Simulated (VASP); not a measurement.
# A VASP study of Si2Sb (r2SCAN): structure first, properties next

Wanted: the relaxed cell of Si2Sb and its properties. The steps: full relaxation (r2SCAN), second relaxation, single point with fields (r2SCAN), bands along the symmetry lines (r2SCAN), density of states (r2SCAN), elastic constants (r2SCAN) and self-consistent run (r2SCAN), changed input. The cell is invented: it takes the structure of COD entry 1541215, YSi2 (space group 191 there), with some of its atoms replaced by other elements, volume scaled by an estimate. It may not be a known or stable phase.

Method: r2SCAN; plane waves and PAW (Sb, Si); invented cell, in VASP 6.6.1.

### Step 1. Starting point

Before any relaxation, the start is as follows. The structure is hexagonal, space group P6/mmm (No. 191). The conventional cell has a = 4.027 Å, b = 4.027 Å, c = 4.331 Å, α = 90.00°, β = 90.00°, γ = 120.00°. Nearest to Sb lie 12 Si at 3.18 Å. Nearest to Si lie 3 Si at 2.33 Å and 6 Sb at 3.18 Å. It derives from YSi2. it takes the structure of COD entry 1541215, YSi2 (space group 191 there), with some of its atoms replaced by other elements, volume scaled by an estimate. Farther neighbours are not listed.

Coordinates:

```xyz
3
Lattice="4.0272 0.0000 0.0000 -2.0136 3.4876 0.0000 0.0000 0.0000 4.3305" Properties=species:S:1:pos:R:3 pbc="T T T"
Sb    0.0000    0.0000    0.0000
Si    0.0000    2.3251    2.1653
Si    2.0136    1.1625    2.1653
```

### Step 2. Full relaxation (r2SCAN)

Properties are meant for the cell that this level of theory prefers, so cell and atoms are relaxed first (ISIF = 3) until forces and stress are small; EDIFFG sets the threshold. r2SCAN adds the kinetic-energy density, costs more than a GGA and is run with LASPH.

The input, INCAR:

```
SYSTEM = Si2Sb
PREC = Accurate
ENCUT = 400
EDIFF = 1E-06
NELM = 100
ISMEAR = -1
SIGMA = 0.05
LREAL = .FALSE.
ALGO = Normal
METAGGA = R2SCAN
LASPH = .TRUE.
LORBIT = 11
LWAVE = .FALSE.
LCHARG = .FALSE.
IBRION = 2
NSW = 60
ISIF = 3
EDIFFG = -0.01
```

The input, POSCAR:

```
Si2Sb
1.0
    4.0271820000      0.0000000000      0.0000000000
   -2.0135910000      3.4876420000      0.0000000000
    0.0000000000      0.0000000000      4.3305290000
Sb Si
1 2
Direct
    0.0000000000      0.0000000000      0.0000000000
    0.3333333300      0.6666666700      0.5000000000
    0.6666666700      0.3333333300      0.5000000000
```

The input, KPOINTS:

```
Automatic mesh
0
Gamma
7 7 5
0 0 0
```

The projector-augmented-wave data sets are Sb and Si (PBE family, release 64).

Run with:

```bash
mpirun -np 1 vasp_std
```

Log:

```text
[banner, memory and clock lines left out]
running    1 mpi-ranks, on    1 nodes
 distrk:  each k-point on    1 cores,    1 groups
 distr:  one band on    1 cores,    1 groups

 POSCAR found type information on POSCAR SbSi
 POSCAR found :  2 types and       3 ions
|                                                                             |
|               ----> ADVICE to this user running VASP <----                  |
|                                                                             |
|     You enforced a specific xc type in the INCAR file but a different       |
|     [... a line on the potential file left out ...]
|     I HOPE YOU KNOW WHAT YOU ARE DOING!                                     |
|                                                                             |

 LDA part: xc-table for (None), standard interpolation
 POSCAR, INCAR and KPOINTS ok, starting setup
 FFT: planning ... GRIDC
 FFT: planning ... GRID_SOFT
 FFT: planning ... GRID
 WAVECAR not read
 entering main loop
       N       E                     dE             d eps       ncg     rms          rms(c)
DAV:   1    -0.122298080319E+01   -0.12230E+01   -0.42456E+03   480   0.828E+02
DAV:   2    -0.413358047747E+02   -0.40113E+02   -0.38561E+02   606   0.133E+02
DAV:   3    -0.431972102180E+02   -0.18614E+01   -0.17670E+01   632   0.288E+01
DAV:   4    -0.432324691120E+02   -0.35259E-01   -0.34912E-01   616   0.367E+00
DAV:   5    -0.432328988145E+02   -0.42970E-03   -0.42947E-03   658   0.346E-01    0.589E+00
DAV:   6    -0.412034694223E+02    0.20294E+01   -0.75990E-01   578   0.555E+00    0.369E+00
DAV:   7    -0.412134302320E+02   -0.99608E-02   -0.92830E-02   604   0.218E+00    0.186E+00
DAV:   8    -0.412155965507E+02   -0.21663E-02   -0.83961E-03   542   0.805E-01    0.120E-01
DAV:   9    -0.412156793179E+02   -0.82767E-04   -0.34139E-04   588   0.162E-01    0.601E-02
DAV:  10    -0.412157189400E+02   -0.39622E-04   -0.98938E-05   536   0.967E-02    0.138E-02
DAV:  11    -0.412157203545E+02   -0.14145E-05   -0.33092E-06   626   0.150E-02    0.738E-03
DAV:  12    -0.412157211369E+02   -0.78237E-06   -0.15883E-06   288   0.117E-02
   1 F= -.41215721E+02 E0= -.41207097E+02  d E =-.412157E+02
 curvature:   0.00 expect dE= 0.000E+00 dE for cont linesearch  0.000E+00
 trial: gam= 0.00000 g(F)=  0.234E-44 g(S)=  0.300E-01 ort = 0.000E+00 (trialstep = 0.100E+01)
 search vector abs. value=  0.300E-01
 bond charge predicted
       N       E                     dE             d eps       ncg     rms          rms(c)
DAV:   1    -0.412352061233E+02   -0.19486E-01   -0.49082E-01   514   0.427E+00    0.569E-01
DAV:   2    -0.412357866971E+02   -0.58057E-03   -0.17519E-02   604   0.102E+00    0.335E-01
DAV:   3    -0.412353351727E+02    0.45152E-03   -0.33702E-03   580   0.361E-01    0.873E-02
DAV:   4    -0.412352674889E+02    0.67684E-04   -0.59799E-04   540   0.172E-01    0.369E-02
DAV:   5    -0.412352739476E+02   -0.64588E-05   -0.62132E-05   498   0.714E-02    0.334E-02
DAV:   6    -0.412352752539E+02   -0.13063E-05   -0.44833E-06   538   0.168E-02    0.250E-02
DAV:   7    -0.412352755334E+02   -0.27954E-06   -0.46632E-06   510   0.179E-02
   2 F= -.41235276E+02 E0= -.41226238E+02  d E =-.195544E-01
[... from here on, the cycles between the ionic steps are left out ...]
   3 F= -.41238134E+02 E0= -.41229628E+02  d E =-.224133E-01
   4 F= -.41252691E+02 E0= -.41245415E+02  d E =-.145562E-01
   5 F= -.41282074E+02 E0= -.41274824E+02  d E =-.439392E-01
   6 F= -.41266209E+02 E0= -.41261024E+02  d E =-.280744E-01
   7 F= -.41289950E+02 E0= -.41283258E+02  d E =-.518153E-01
   8 F= -.41318705E+02 E0= -.41312673E+02  d E =-.287551E-01
   9 F= -.41332207E+02 E0= -.41325347E+02  d E =-.422571E-01
  10 F= -.41332926E+02 E0= -.41325764E+02  d E =-.429757E-01
  11 F= -.41333840E+02 E0= -.41326965E+02  d E =-.914686E-03
  12 F= -.41334153E+02 E0= -.41327502E+02  d E =-.122752E-02
  13 F= -.41334155E+02 E0= -.41327520E+02  d E =-.122918E-02
  14 F= -.41334154E+02 E0= -.41327527E+02  d E =-.122873E-02
 curvature:  -0.72 expect dE=-0.424E-04 dE for cont linesearch -0.512E-06
 ZBRENT: bracketing found
 ZBRENT: accuracy reached
 trial: gam=-0.04209 g(F)=  0.620E-46 g(S)=  0.585E-04 ort =-0.490E-04 (trialstep = 0.579E+00)
 search vector abs. value=  0.686E-04
 bond charge predicted
       N       E                     dE             d eps       ncg     rms          rms(c)
DAV:   1    -0.413341847935E+02   -0.30519E-04   -0.43938E-04   502   0.129E-01    0.158E-02
DAV:   2    -0.413341819206E+02    0.28729E-05   -0.14179E-05   588   0.294E-02    0.967E-03
DAV:   3    -0.413341805043E+02    0.14162E-05   -0.31334E-06   482   0.120E-02    0.211E-03
DAV:   4    -0.413341806388E+02   -0.13447E-06   -0.18060E-07   244   0.379E-03
  15 F= -.41334181E+02 E0= -.41327535E+02  d E =-.263968E-04
 trial-energy change:   -0.000026  1 .order   -0.000026   -0.000035   -0.000017
 step:   1.1064(harm=  1.1064)  dis= 0.00000  next Energy=   -41.334188 (dE=-0.335E-04)
 reached required accuracy - stopping structural energy minimisation
```

The job ended after 8.3 min (1 MPI rank of AMD EPYC 7R43, shared host; peak memory 0.13 GiB).

The logs omit lines about the potential files and the build; timing stands in the text.

From OUTCAR (step 2):

```text
ion  position               nearest neighbor table
   1  0.000  0.000  0.000-   2 3.18   3 3.18   2 3.18   3 3.18   3 3.18   3 3.18   2 3.18   2 3.18
                             3 3.18   3 3.18   2 3.18   2 3.18
   2  0.333  0.667  0.500-   3 2.33   3 2.33   3 2.33   1 3.18   1 3.18   1 3.18   1 3.18   1 3.18
                             1 3.18
   3  0.667  0.333  0.500-   2 2.33   2 2.33   2 2.33   1 3.18   1 3.18   1 3.18   1 3.18   1 3.18
                             1 3.18

  LATTYP: Found a hexagonal cell.
 ALAT       =     4.0271820000
 C/A-ratio  =     1.0753248798

 Subroutine GETGRP returns: Found 24 space group operations
 (whereof 24 operations were pure point group operations)

The static configuration has the point symmetry D_6h.

 Found     24 irreducible k-points:

   k-points           NKPTS =     24   k-points in BZ     NKDIM =     24   number of bands    NBANDS=     10

   dimension x,y,z NGX =    28 NGY =   28 NGZ =   28
   dimension x,y,z NGXF=    56 NGYF=   56 NGZF=   56

   ENCUT  =  400.0 eV  29.40 Ry    5.42 a.u.   6.57  6.57  7.06*2*pi/ulx,y,z

   NELECT =      13.0000    total number of electrons

 k-points in reciprocal lattice and weights: Automatic mesh
   0.00000000  0.00000000  0.00000000       0.004
   0.14285714 -0.00000000  0.00000000       0.024
   0.28571429 -0.00000000  0.00000000       0.024
   0.42857143 -0.00000000  0.00000000       0.024
   0.14285714  0.14285714  0.00000000       0.024
   0.28571429  0.14285714  0.00000000       0.049
   0.42857143  0.14285714  0.00000000       0.024
   0.28571429  0.28571429  0.00000000       0.024
   0.00000000  0.00000000  0.20000000       0.008
[...]
0.42857143  0.14285714  0.40000000       0.049
   0.28571429  0.28571429  0.40000000       0.049

 average (electrostatic) potential at core
       1 -89.4654       2 -84.4171       3 -84.4171

 E-fermi :   8.3434

 k-point     1 :       0.0000    0.0000    0.0000
  band No.  band energies     occupation
    ...
      4       5.6724      2.00000
      5       5.6724      2.00000
      6       6.4322      2.00000
      7       6.4322      2.00000
      8       7.0539      2.00000
      9      11.1748      0.00000
     10      14.3086      0.00000

 k-point     2 :       0.1429   -0.0000    0.0000
  band No.  band energies     occupation
    ...
      3       3.9775      2.00000
      4       4.6682      2.00000
      5       4.9952      2.00000
      6       6.8634      2.00000
      7       7.8029      1.99996
      8       9.0248      0.00000
      9      12.0910      0.00000
     10      12.9848      0.00000

 k-point     3 :       0.2857   -0.0000    0.0000
  band No.  band energies     occupation
    ...
      2       0.3402      2.00000
      3       3.1525      2.00000
      4       3.7781      2.00000
      5       5.7301      2.00000
      6       7.5528      2.00000
      7       9.6780      0.00000
      8      10.7142      0.00000
      9      10.9077      0.00000
     10      12.8948      0.00000

  Total       -0.0101257     -0.0101257     -0.0241324      0.0000000      0.0000000      0.0000000
  in kB       -0.2745422     -0.2745422     -0.6543121      0.0000000      0.0000000      0.0000000
  external PRESSURE =      -0.4011321 kB  Pullay stress =       0.0000000 kB

  energy-cutoff  :      400.00
  volume of cell :       59.09
      direct lattice vectors                 reciprocal lattice vectors
     4.191402710 -0.000000000  0.000000000     0.238583612  0.137746309 -0.000000000
    -2.095701355  3.629861317  0.000000000     0.000000000  0.275492619 -0.000000000
     0.000000000  0.000000000  3.883983961    -0.000000000 -0.000000000  0.257467593

 POSITION                                       TOTAL-FORCE (eV/Angst)
 -----------------------------------------------------------------------------------
     -2.09570      3.62986      0.00000        -0.000000     -0.000000      0.000000
     -0.00000      2.41991      1.94199         0.000000     -0.000000     -0.000000
      2.09570      1.20995      1.94199         0.000000      0.000000      0.000000
 -----------------------------------------------------------------------------------
    total drift:                                0.000000     -0.000000      0.000000

  FREE ENERGIE OF THE ION-ELECTRON SYSTEM (eV)
  ---------------------------------------------------
  free  energy   TOTEN  =       -41.3341806388 eV

  energy  without entropy=      -41.3208893248  energy(sigma->0) =      -41.32753498

 reached required accuracy - stopping structural energy minimisation

 total charge
# of ion       s       p       d       tot
------------------------------------------
    1        1.199   1.107   0.047   2.353
    2        0.823   0.759   0.000   1.582
    3        0.823   0.759   0.000   1.582
--------------------------------------------------
tot          2.845   2.625   0.047   5.518

[... 3 further parts left out ...]
```

This run has no spin polarisation. Its electron count is odd, so without a moment it is a metal by construction. The k-mesh is coarse for a metal. The PAW data sets were made with PBE, which is usual practice but a small mismatch for other functionals. The run keeps the 24 symmetry operations of its start, so it cannot find a distortion of lower symmetry.

Relaxation path:

```tsv
step	energy less that of the first step (eV)	largest force (eV/Å)	pressure (GPa)	volume (Å³)
1	0.0000	0.0000	1.31	60.82
2	-0.0196	0.0000	-0.88	62.28
3	-0.0224	0.0000	-1.75	62.99
4	-0.0370	0.0000	-2.13	62.96
5	-0.0664	0.0000	-3.03	62.80
6	-0.0505	0.0000	-3.94	62.16
7	-0.0742	0.0000	-3.27	62.69
8	-0.1030	0.0000	-2.10	61.19
9	-0.1165	0.0000	-0.83	59.73
10	-0.1172	0.0000	-0.42	59.30
11	-0.1181	0.0000	-0.27	59.22
12	-0.1184	0.0000	-0.11	59.15
13	-0.1184	0.0000	-0.10	59.15
14	-0.1184	0.0000	-0.09	59.14
15	-0.1185	0.0000	-0.04	59.09
```

```tsv
conventional cell, symmetrised	before	after	change
a (Å)	4.027	4.191	+4.1 %
b (Å)	4.027	4.191	+4.1 %
c (Å)	4.331	3.884	-10.3 %
volume (Å³/atom)	20.27	19.70	-2.8 %
```

Final coordinates:

```cif
data_structure
_symmetry_space_group_name_H-M 'P 1'
_symmetry_Int_Tables_number 1
_cell_length_a 4.1914
_cell_length_b 4.1914
_cell_length_c 3.8840
_cell_angle_alpha 90.000
_cell_angle_beta 90.000
_cell_angle_gamma 120.000
_cell_volume 59.09
loop_
_atom_site_label
_atom_site_type_symbol
_atom_site_fract_x
_atom_site_fract_y
_atom_site_fract_z
_atom_site_occupancy
Sb1 Sb 0.00000 0.00000 0.00000 1
Si2 Si 0.33333 0.66667 0.50000 1
Si3 Si 0.66667 0.33333 0.50000 1
```

This step gave:

```yaml
electrons: 13
bands: 10
irreducible_k_points: 24
symmetry_operations: 24
free_energy_toten: -41.33 eV
energy_at_zero_smearing: -41.33 eV
fermi_energy: 8.343 eV
pressure: -0.04011 GPa
metallic: yes
scf_cycles_over_all_ionic_steps: 96
```

It ends with forces that vanish by symmetry and a pressure of -0.04 GPa.

(Continued in part 2 of 3.)

[Lines on the potential files, build, host, timing and source positions are cut from VASP's logs without a mark.]

[Logs are printed without paths, hosts, clocks, repeated set-up lines and the standing remarks that a program may print on its own settings, such as how far it seeks lower states.]

[Hosts, paths, dates, database ids (printed as entryN), source tags and the programs' standing remarks are cut or masked in the printed files.]

[A measured line is paired with the nearest computed mode of its activity, which favours agreement.]

[In band tables of VASP the shares of atoms and orbitals are scaled to a sum of 1 inside the atoms' spheres.]
